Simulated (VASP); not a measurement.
# Fe2B with PBEsol + D3(BJ): from relaxation to properties, part 3 of 7

Wanted: the relaxed cell of Fe2B and its properties. The start is a cell from a database of measured crystal structures.

VASP 6.6.1, plane waves and PAW; the level of theory is named at each step.

So far, moment of the cell, from the last line of the log (μB): step 2 (magnetic order: ferromagnetic) 7.51.

### Step 5. Magnetic order: antiferromagnetic, q = (1/2, 1/2, 1/2)

Level of this step: PBEsol with D3(BJ), spin-polarised from an antiferromagnetic start; plane waves and PAW (Fe, B) (VASP).

Next, a pattern with opposite moments, which needs a doubled cell; q is given in the reciprocal vectors of the primitive cell.

File INCAR:

```
SYSTEM = Fe2B
PREC = Accurate
ENCUT = 420
EDIFF = 1E-06
NELM = 100
ISMEAR = 1
SIGMA = 0.2
LREAL = .FALSE.
ALGO = Normal
GGA = PS
IVDW = 12
NBANDS = 56
ISPIN = 2
MAGMOM = 3 -3 3 -3 3 -3 3 -3 0 0 0 0
LASPH = .TRUE.
LMAXMIX = 4
LORBIT = 11
LWAVE = .FALSE.
LCHARG = .FALSE.
KPAR = 8
ISIF = 2
```

File POSCAR:

```
Fe2B
1.0
    0.0000000000      0.0000000000      4.2490000000
    0.0000000000      5.1090000000      0.0000000000
   -5.1090000000      0.0000000000      0.0000000000
Fe B
8 4
Direct
    0.0000000000      0.6661000000      0.8339000000
    0.5000000000      0.1661000000      0.3339000000
    0.0000000000      0.1661000000      0.6661000000
    0.5000000000      0.6661000000      0.1661000000
    0.5000000000      0.8339000000      0.6661000000
    0.0000000000      0.3339000000      0.1661000000
    0.5000000000      0.3339000000      0.8339000000
    0.0000000000      0.8339000000      0.3339000000
    0.2500000000      0.0000000000      0.0000000000
    0.7500000000      0.5000000000      0.5000000000
    0.7500000000      0.0000000000      0.0000000000
    0.2500000000      0.5000000000      0.5000000000
```

File KPOINTS:

```
Automatic mesh
0
Gamma
5 5 5
0 0 0
```

Potentials, in the order of the species: Fe and B (PBE family, release 64).

Started as:

```sh
$ mpirun -np 8 vasp_std
```

Log:

```text
[... set-up lines as in an earlier step ...]
 entering main loop
       N       E                     dE             d eps       ncg     rms          rms(c)
DAV:   1     0.578542985290E+03    0.57854E+03   -0.26439E+04  6048   0.143E+03
DAV:   2    -0.550230639181E+02   -0.63357E+03   -0.60014E+03  6048   0.364E+02
DAV:   3    -0.119390135484E+03   -0.64367E+02   -0.57137E+02  6784   0.143E+02
DAV:   4    -0.123260157017E+03   -0.38700E+01   -0.37743E+01  8696   0.349E+01
DAV:   5    -0.123337607259E+03   -0.77450E-01   -0.77326E-01  8360   0.556E+00    0.477E+01
DAV:   6    -0.111447473300E+03    0.11890E+02   -0.21605E+02  8368   0.141E+02    0.306E+01
DAV:   7    -0.102487835763E+03    0.89596E+01   -0.43536E+01  7104   0.749E+01    0.114E+01
DAV:   8    -0.102801905495E+03   -0.31407E+00   -0.53013E+00  7864   0.123E+01    0.441E+00
DAV:   9    -0.102584258202E+03    0.21765E+00   -0.46648E-01  7784   0.675E+00    0.122E+00
DAV:  10    -0.102565969207E+03    0.18289E-01   -0.58056E-02  8832   0.138E+00    0.403E-01
DAV:  11    -0.102562830714E+03    0.31385E-02   -0.52236E-03  6752   0.655E-01    0.169E-01
DAV:  12    -0.102562804342E+03    0.26373E-04   -0.38949E-04  7472   0.131E-01    0.766E-02
DAV:  13    -0.102562818939E+03   -0.14598E-04   -0.12838E-04 10256   0.973E-02    0.248E-02
DAV:  14    -0.102562821063E+03   -0.21237E-05   -0.43046E-05  7472   0.493E-02    0.139E-02
DAV:  15    -0.102562820988E+03    0.75034E-07   -0.57228E-06  6688   0.147E-02
   1 F= -.10608598E+03 E0= -.10608465E+03  d E =-.399619E-02  mag=     0.0000
```

The job ended after 28 s (8 MPI ranks of Intel Xeon 6975P-C (Granite Rapids), shared host; peak memory 2.8 GiB).

OUTCAR, selected parts (step 5):

```text
   k-points           NKPTS =     27   k-points in BZ     NKDIM =     27   number of bands    NBANDS=     56

   ENCUT  =  420.0 eV  30.87 Ry    5.56 a.u.   7.10  8.54  8.54*2*pi/ulx,y,z

   NELECT =      76.0000    total number of electrons

 E-fermi :   6.8478

 spin component 1
 k-point     1 :       0.0000    0.0000    0.0000
  band No.  band energies     occupation
    ...
     35       6.2954      1.00033
     36       6.4942      1.01570
     37       6.5430      1.02657
     38       6.5453      1.02711
     39       6.7152      0.94617
     40       6.9930      0.03127
     41       7.0876     -0.03535
     42       7.4287     -0.00016
     43       7.5753     -0.00000
     44       7.6248     -0.00000
    ...

 k-point     2 :       0.2000    0.0000    0.0000
  band No.  band energies     occupation
    ...
     34       6.0647      1.00000
     35       6.1795      1.00001
     36       6.2266      1.00005
     37       6.5746      1.03294
     38       6.5816      1.03396
     39       6.8709      0.40294
     40       6.9083      0.25661
     41       7.1747     -0.02148
     42       7.3580     -0.00092
     43       7.4948     -0.00002
    ...

 Edisp (eV)   -3.52316

  Total     -16.11236   -15.09260   -17.99212    -0.00000     0.00000     0.00000
  in kB    -232.76157  -218.02993  -259.91689    -0.00000     0.00000     0.00000
  external pressure =     -236.90 kB  Pullay stress =        0.00 kB

 POSITION                                       TOTAL-FORCE (eV/Angst)
 -----------------------------------------------------------------------------------
     -4.26040      3.40310      0.00000         0.142983      0.014213     -0.000000
     -1.70590      0.84860      2.12450         0.142983      0.014213     -0.000000
     -3.40310      0.84860      0.00000        -0.142983      0.014213      0.000000
     -0.84860      3.40310      2.12450        -0.142983      0.014213      0.000000
     -3.40310      4.26040      2.12450        -0.142983     -0.014213     -0.000000
     -0.84860      1.70590      0.00000        -0.142983     -0.014213     -0.000000
     -4.26040      1.70590      2.12450         0.142983     -0.014213      0.000000
     -1.70590      4.26040      0.00000         0.142983     -0.014213      0.000000
      0.00000      0.00000      1.06225         0.000000     -0.000000      0.000000
     -2.55450      2.55450      3.18675         0.000000     -0.000000      0.000000
      0.00000      0.00000      3.18675         0.000000     -0.000000     -0.000000
     -2.55450      2.55450      1.06225         0.000000     -0.000000      0.000000
 -----------------------------------------------------------------------------------
    total drift:                               -0.000000      0.000000      0.000000

  FREE ENERGIE OF THE ION-ELECTRON SYSTEM (eV)
  ---------------------------------------------------
  free  energy   TOTEN  =      -106.0859840000 eV

  energy  without entropy=     -106.0819878061  energy(sigma->0) =     -106.08465194

 magnetization (x)
# of ion       s       p       d       tot
------------------------------------------
    1        0.008   0.004   1.629   1.641
    2       -0.008  -0.004  -1.629  -1.641
    3        0.008   0.004   1.629   1.641
    4       -0.008  -0.004  -1.629  -1.641
    5        0.008   0.004   1.629   1.641
    6       -0.008  -0.004  -1.629  -1.641
    7        0.008   0.004   1.629   1.641
    8       -0.008  -0.004  -1.629  -1.641
    9        0.000   0.000   0.000   0.000
   10        0.000   0.000   0.000   0.000
   11        0.000   0.000   0.000   0.000
   12        0.000   0.000   0.000   0.000
--------------------------------------------------
tot          0.000   0.000   0.000   0.000

[... 2 parts as in an earlier step ...]

[... 13 further parts left out ...]
```

At this level the cell is under a tension of 23.7 GPa, so at these settings it is away from equilibrium.

This step gave:

* electronic steps: 15
* irreducible k points: 27
* free energy (TOTEN): -106.0860 eV
* energy at zero smearing: -106.0847 eV
* Fermi energy: 6.848 eV
* pressure: -23.69 GPa

Spin moment in the PAW sphere by atom:

```tsv
atom	spin moment in the PAW sphere (μB)
Fe1	1.64
Fe2	-1.64
Fe3	1.64
Fe4	-1.64
Fe5	1.64
Fe6	-1.64
Fe7	1.64
Fe8	-1.64
B9	0.00
B10	0.00
B11	0.00
B12	0.00
```

Force by atom:

```tsv
atom	x (eV/Å)	y (eV/Å)	z (eV/Å)	size
Fe1	0.143	0.014	0.000	0.144
Fe2	0.143	0.014	0.000	0.144
Fe3	-0.143	0.014	0.000	0.144
Fe4	-0.143	0.014	0.000	0.144
Fe5	-0.143	-0.014	0.000	0.144
Fe6	-0.143	-0.014	0.000	0.144
Fe7	0.143	-0.014	0.000	0.144
Fe8	0.143	-0.014	0.000	0.144
B9	0.000	0.000	0.000	0.000
B10	0.000	0.000	0.000	0.000
B11	0.000	0.000	0.000	0.000
B12	0.000	0.000	0.000	0.000
```

The energy lies +90.8 meV an atom from the first pattern. The run ends antiferromagnetic with a largest moment of 1.64 μB, and the mesh shows no gap.

### Step 6. Magnetic order: antiferromagnetic, q = (1/2, 0, 0)

Next, a pattern with opposite moments, which needs a doubled cell; q is given in the reciprocal vectors of the primitive cell.

INCAR is that of step 5.

File POSCAR:

```
Fe2B
1.0
   -5.1090000000      5.1090000000      4.2490000000
    2.5545000000     -2.5545000000      2.1245000000
    2.5545000000      2.5545000000     -2.1245000000
Fe B
8 4
Direct
    0.3330500000      0.1661000000      0.8322000000
    0.8330500000      0.1661000000      0.8322000000
    0.0830500000      0.3339000000      0.5000000000
    0.5830500000      0.3339000000      0.5000000000
    0.1669500000      0.8339000000      0.1678000000
    0.6669500000      0.8339000000      0.1678000000
    0.4169500000      0.6661000000      0.5000000000
    0.9169500000      0.6661000000      0.5000000000
    0.1250000000      0.2500000000      0.0000000000
    0.6250000000      0.2500000000      0.0000000000
    0.3750000000      0.7500000000      0.0000000000
    0.8750000000      0.7500000000      0.0000000000
```

File KPOINTS:

```
Automatic mesh
0
Gamma
7 7 7
0 0 0
```

Started as:

```sh
$ mpirun -np 8 vasp_std
```

Log:

```text
[... set-up lines as in an earlier step ...]
 entering main loop
       N       E                     dE             d eps       ncg     rms          rms(c)
DAV:   1     0.581257775630E+03    0.58126E+03   -0.26554E+04 38528   0.143E+03
DAV:   2    -0.548905492741E+02   -0.63615E+03   -0.60276E+03 38528   0.365E+02
DAV:   3    -0.119410718063E+03   -0.64520E+02   -0.57296E+02 43080   0.144E+02
DAV:   4    -0.123284313504E+03   -0.38736E+01   -0.37872E+01 55880   0.350E+01
DAV:   5    -0.123358154314E+03   -0.73841E-01   -0.73742E-01 52360   0.562E+00    0.477E+01
DAV:   6    -0.112243348066E+03    0.11115E+02   -0.21558E+02 51664   0.142E+02    0.370E+01
DAV:   7    -0.119395209890E+03   -0.71519E+01   -0.87025E+01 46728   0.151E+02    0.620E+01
DAV:   8    -0.102665139705E+03    0.16730E+02   -0.49878E+01 45840   0.106E+02    0.115E+01
DAV:   9    -0.103097209921E+03   -0.43207E+00   -0.62187E+00 48016   0.263E+01    0.792E+00
DAV:  10    -0.102773479112E+03    0.32373E+00   -0.11302E+00 43912   0.148E+01    0.289E+00
DAV:  11    -0.102736069594E+03    0.37410E-01   -0.27540E-01 50120   0.440E+00    0.138E+00
DAV:  12    -0.102739900732E+03   -0.38311E-02   -0.35353E-02 56824   0.145E+00    0.103E+00
DAV:  13    -0.102741284960E+03   -0.13842E-02   -0.23180E-02 68192   0.215E+00    0.513E-01
DAV:  14    -0.102742351565E+03   -0.10666E-02   -0.79073E-03 58800   0.936E-01    0.322E-01
DAV:  15    -0.102742178249E+03    0.17332E-03   -0.27029E-03 43144   0.574E-01    0.121E-01
DAV:  16    -0.102742205452E+03   -0.27203E-04   -0.35378E-04 52600   0.153E-01    0.795E-02
DAV:  17    -0.102742214618E+03   -0.91660E-05   -0.83469E-05 72392   0.127E-01    0.363E-02
DAV:  18    -0.102742215893E+03   -0.12751E-05   -0.20625E-05 42648   0.399E-02    0.171E-02
DAV:  19    -0.102742215608E+03    0.28501E-06   -0.16052E-06 23096   0.121E-02
   1 F= -.10626538E+03 E0= -.10626727E+03  d E =0.568351E-02  mag=     0.0000
```

It took 3.6 min on 8 MPI ranks; peak memory 8.2 GiB; 25 min of CPU time.

OUTCAR, selected parts (step 6):

```text
   k-points           NKPTS =    172   k-points in BZ     NKDIM =    172   number of bands    NBANDS=     56

   ENCUT  =  420.0 eV  30.87 Ry    5.56 a.u.  14.01  7.00  7.00*2*pi/ulx,y,z

   NELECT =      76.0000    total number of electrons

 E-fermi :   6.8484

 spin component 1
 k-point     1 :       0.0000    0.0000    0.0000
  band No.  band energies     occupation
    ...
     33       5.8658      1.00000
     34       6.0594      1.00000
     35       6.3125      1.00050
     36       6.4966      1.01605
     37       6.6763      1.00393
     38       6.9082      0.25910
     39       7.0814     -0.03486
     40       7.1308     -0.03133
     41       7.3198     -0.00214
     42       7.4239     -0.00018
    ...

 k-point     2 :       0.1429    0.0000    0.0000
  band No.  band energies     occupation
    ...
     33       5.9211      1.00000
     34       6.0539      1.00000
     35       6.3138      1.00052
     36       6.5265      1.02262
     37       6.6689      1.01093
     38       6.9072      0.26282
     39       7.0301     -0.01282
     40       7.1168     -0.03366
     41       7.2553     -0.00714
     42       7.4514     -0.00009
    ...

 Edisp (eV)   -3.52316

  Total     -16.75016   -16.20728   -16.63846    -0.14862    -0.49505     1.57337
  in kB    -241.97527  -234.13269  -240.36161    -2.14696    -7.15158    22.72913
  external pressure =     -238.82 kB  Pullay stress =        0.00 kB

 POSITION                                       TOTAL-FORCE (eV/Angst)
 -----------------------------------------------------------------------------------
      0.84860      3.40310      0.00000        -0.116569     -0.325961     -0.168575
     -1.70590      5.95760      2.12450        -0.116569     -0.325961     -0.168575
      1.70590      0.84860      0.00000        -0.129502      0.029745      0.508187
     -0.84860      3.40310      2.12450        -0.129502      0.029745      0.508187
      1.70590     -0.84860      2.12450         0.116569      0.325961      0.168575
     -0.84860      1.70590      4.24900         0.116569      0.325961      0.168575
      0.84860      1.70590      2.12450         0.129502     -0.029745     -0.508187
     -1.70590      4.26040      4.24900         0.129502     -0.029745     -0.508187
      0.00000      0.00000      1.06225         0.034921     -0.029086      0.041491
     -2.55450      2.55450      3.18675         0.034921     -0.029086      0.041491
      0.00000      0.00000      3.18675        -0.034921      0.029086     -0.041491
     -2.55450      2.55450      5.31125        -0.034921      0.029086     -0.041491
 -----------------------------------------------------------------------------------
    total drift:                               -0.000000     -0.000000      0.000000

  FREE ENERGIE OF THE ION-ELECTRON SYSTEM (eV)
  ---------------------------------------------------
  free  energy   TOTEN  =      -106.2653786202 eV

  energy  without entropy=     -106.2710621332  energy(sigma->0) =     -106.26727312

 magnetization (x)
# of ion       s       p       d       tot
------------------------------------------
    1        0.006   0.003   1.668   1.677
    2       -0.006  -0.003  -1.668  -1.677
    3        0.009   0.007   1.603   1.619
    4       -0.009  -0.007  -1.603  -1.619
    5        0.006   0.003   1.668   1.677
    6       -0.006  -0.003  -1.668  -1.677
    7        0.009   0.007   1.603   1.619
    8       -0.009  -0.007  -1.603  -1.619
    9       -0.009  -0.037   0.000  -0.046
   10        0.009   0.037   0.000   0.046
   11       -0.009  -0.037   0.000  -0.046
   12        0.009   0.037   0.000   0.046
--------------------------------------------------
tot          0.000   0.000   0.000   0.000

[... 15 further parts left out ...]
```

At this level the cell is under a tension of 23.9 GPa, so at these settings it is away from equilibrium.

This step gave:

```yaml
electronic_steps: 19
irreducible_k_points: 172
symmetry_operations: 2
free_energy_toten: -106.2654 eV
energy_at_zero_smearing: -106.2673 eV
pressure: -23.88 GPa
```

Spin moment in the PAW sphere by atom:

```tsv
atom	spin moment in the PAW sphere (μB)
Fe1	1.68
Fe2	-1.68
Fe3	1.62
Fe4	-1.62
Fe5	1.68
Fe6	-1.68
Fe7	1.62
Fe8	-1.62
B9	-0.05
B10	0.05
B11	-0.05
B12	0.05
```

Force by atom:

```tsv
atom	x (eV/Å)	y (eV/Å)	z (eV/Å)	size
Fe1	-0.117	-0.326	-0.169	0.385
Fe2	-0.117	-0.326	-0.169	0.385
Fe3	-0.130	0.030	0.508	0.525
Fe4	-0.130	0.030	0.508	0.525
Fe5	0.117	0.326	0.169	0.385
Fe6	0.117	0.326	0.169	0.385
Fe7	0.130	-0.030	-0.508	0.525
Fe8	0.130	-0.030	-0.508	0.525
B9	0.035	-0.029	0.041	0.062
B10	0.035	-0.029	0.041	0.062
B11	-0.035	0.029	-0.041	0.062
B12	-0.035	0.029	-0.041	0.062
```

The energy lies +75.6 meV an atom from the first pattern. The run ends antiferromagnetic with a largest moment of 1.68 μB, and the mesh shows no gap.

### Step 7. The orders side by side

This step: collinear orders at PBEsol; plane waves and PAW (VASP 6.6.1).

This step runs nothing: it gathers the runs above.

Patterns, by row:

```tsv
start	atoms	energy less that of the first (meV/atom)	largest site moment (μB)	end state
ferromagnetic	6	0	1.94	ferromagnetic
antiferromagnetic within the cell	6	106.6	1.62	antiferromagnetic
antiferromagnetic, q = (0, 0, 1/2)	12	69.1	1.85	antiferromagnetic
antiferromagnetic, q = (1/2, 1/2, 1/2)	12	90.8	1.64	antiferromagnetic
antiferromagnetic, q = (1/2, 0, 0)	12	75.6	1.68	antiferromagnetic
```

The session goes on in the lowest magnetic state found: ferromagnetic. The next one lies 69.1 meV an atom higher.

[end of part 3 of 7]

[Lines on the potential files, build, host, timing and source positions are cut from VASP's logs without a mark.]

[Logs are printed without paths, hosts, clocks, repeated set-up lines and the standing remarks that a program may print on its own settings, such as how far it seeks lower states.]

[Hosts, paths, dates, database ids (printed as entryN), source tags and the programs' standing remarks are cut or masked in the printed files.]

[A measured line is paired with the nearest computed mode of its activity, which favours agreement.]

[In band tables of VASP the shares of atoms and orbitals are scaled to a sum of 1 inside the atoms' spheres.]
